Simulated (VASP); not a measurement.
ZnSiP2 (chalcopyrite) relaxed at rising pressure, in one space group throughout; other phases were not tried. The pressures are those reached. These are LDA (Ceperley-Alder, Perdew-Zunger), VASP's LDA PAW potentials (set 64) (plane waves; VASP) values and carry that method's errors.

```
P (GPa)  V (Å³/atom)  k-mesh
-------  -----------  ------
-0.04         18.300   6×6×6
4.98          17.471   6×6×6
10.08         16.797   6×6×6
20.01         15.779   6×6×6
30.01         14.998   6×6×6
```

A change of mesh leaves a small step in the series.

Fit an equation of state and predict the volume at 44.99 GPa.

Least squares on the third-order Birch-Murnaghan form, P = (3B0/2)(y⁷ − y⁵)[1 + (3/4)(B′ − 4)(y² − 1)] with y = (V0/V)^(1/3), gives V0 = 18.292 Å³/atom, B0 = 98 GPa and B′ = 4.3, and so 14.101 Å³/atom. The run gave 14.092 Å³/atom, -0.1 % from the fit.

Pressures at which the relaxation failed are left out.

The compound is ZnSiP2 in the chalcopyrite structure.
